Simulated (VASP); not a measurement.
Computed with PBE GGA, VASP's PBE PAW potentials (set 64) (plane waves; VASP 6.6.1).

A VASP calculation is set up with these files.

### POSCAR
```
PbI2
1
    2.3256000000    -4.0280580000     0.0000000000
    2.3256000000     4.0280580000     0.0000000000
    0.0000000000     0.0000000000     7.1196000000
Pb I
1 2
Direct
  0.0000000000   0.0000000000   0.0000000000
  0.3333330000   0.6666670000   0.2680000000
  0.6666670000   0.3333330000   0.7320000000
```

INCAR:
```
SYSTEM = PbI2
PREC = Accurate
ENCUT = 400
EDIFF = 1E-6
NELM = 100
ALGO = Normal
LREAL = .FALSE.
LASPH = .TRUE.
ISMEAR = 0
SIGMA = 0.05
GGA = PE
LMAXMIX = 4
LWAVE = .FALSE.
LCHARG = .FALSE.
ISIF = 2
```

KPOINTS:
```
kpoints
0
G
 4 4 3
```

POTCAR, in this order: Pb_d I (PBE.64 set). Program: vasp_std.

The run wrote:

OSZICAR:
```
       N       E                     dE             d eps       ncg     rms          rms(c)
DAV:   1     0.212519682174E+03    0.21252E+03   -0.10339E+04   324   0.110E+03
DAV:   2     0.111309254786E+02   -0.20139E+03   -0.19779E+03   378   0.301E+02
DAV:   3    -0.821461673237E+01   -0.19346E+02   -0.19251E+02   400   0.103E+02
DAV:   4    -0.881412529772E+01   -0.59951E+00   -0.59891E+00   442   0.234E+01
DAV:   5    -0.882447666974E+01   -0.10351E-01   -0.10351E-01   400   0.255E+00    0.324E+00
DAV:   6    -0.859033373236E+01    0.23414E+00   -0.60714E-01   396   0.527E+00    0.221E+00
DAV:   7    -0.858355965130E+01    0.67741E-02   -0.20674E-01   388   0.229E+00    0.114E+00
DAV:   8    -0.858699152296E+01   -0.34319E-02   -0.26934E-02   332   0.154E+00    0.218E-01
DAV:   9    -0.858688385780E+01    0.10767E-03   -0.49029E-03   348   0.539E-01    0.967E-02
DAV:  10    -0.858704386875E+01   -0.16001E-03   -0.55222E-04   342   0.189E-01    0.325E-02
DAV:  11    -0.858707591202E+01   -0.32043E-04   -0.76184E-05   358   0.519E-02    0.155E-02
DAV:  12    -0.858707569666E+01    0.21536E-06   -0.14197E-05   378   0.216E-02    0.519E-03
DAV:  13    -0.858707584928E+01   -0.15262E-06   -0.14736E-06   292   0.712E-03
   1 F= -.85870758E+01 E0= -.85870758E+01  d E =-.130549E-10
```

OUTCAR:
```
------------------------ aborting loop because EDIFF is reached ----------------------------------------
  FORCE on cell =-STRESS in cart. coord.  units (eV):
  Direction    XX          YY          ZZ          XY          YZ          ZX
  --------------------------------------------------------------------------------------
  Total       -0.0791120     -0.0791120     -0.1065394     -0.0000000      0.0000000      0.0000000
  in kB       -0.9502473     -0.9502476     -1.2796896     -0.0000000      0.0000000      0.0000000
  external PRESSURE =      -1.0600615 kB  Pullay stress =       0.0000000 kB
  volume of cell :      133.39
      direct lattice vectors                 reciprocal lattice vectors
     2.325600000 -4.028058000  0.000000000     0.214998280 -0.124129295  0.000000000
     2.325600000  4.028058000  0.000000000     0.214998280  0.124129295  0.000000000
     0.000000000  0.000000000  7.119600000     0.000000000  0.000000000  0.140457329
  FREE ENERGIE OF THE ION-ELECTRON SYSTEM (eV)
  ---------------------------------------------------
  free  energy   TOTEN  =        -8.5870758493 eV

  energy  without entropy=       -8.5870758493  energy(sigma->0) =       -8.58707585
```
(Selected blocks of OUTCAR.)

The compound is PbI2 in the 1T layered structure. The cell was not relaxed at this level.
